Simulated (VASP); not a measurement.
Consider the following.

```
MnSb
1.0
    1.98226    -3.43337     0.00000
    1.98226     3.43337     0.00000
    0.00000     0.00000     5.42831
Mn Sb
2 2
Cartesian
  0.00000   0.00000   2.71416
  0.00000   0.00000   0.00000
  1.98226   1.14446   1.35708
  1.98226  -1.14446   4.07123
```
Starting moments (μB, in the order of the record's atoms Mn Mn Sb Sb): 3.0 3.0 -0.1 -0.1.

Computed with PBE GGA with D4 dispersion, VASP's PBE PAW potentials (set 64) (plane waves; VASP 6.6.1). Numerical set-up: 520 eV cut-off, 9×9×6 Γ-centred mesh, first-order Methfessel-Paxton smearing of 0.10 eV, potentials Mn_pv Sb.

Unless said otherwise, spin-orbit coupling is left out, though it shifts the bands of the heavy elements here.

Estimate the cell moment, energy per atom (σ→0), pressure, band gap (on the k-mesh) with the smallest direct gap where there is one.

The band gap (on the k-mesh) comes out as none (metal, semimetal or under 0.01 eV) and the cell moment is 5.52 μB. The energy per atom (σ→0) is -7.044 eV/atom and the pressure is 2.18 GPa.

Give the moment on each site (PAW-sphere projection).

| site | moment (μB) |
|---|---|
| Mn1 | 2.80 |
| Mn2 | 2.80 |
| Sb3 | -0.11 |
| Sb4 | -0.11 |

The compound is MnSb in the NiAs type structure. This cell is one point of a volume scan, at 0.97 of the reference volume.
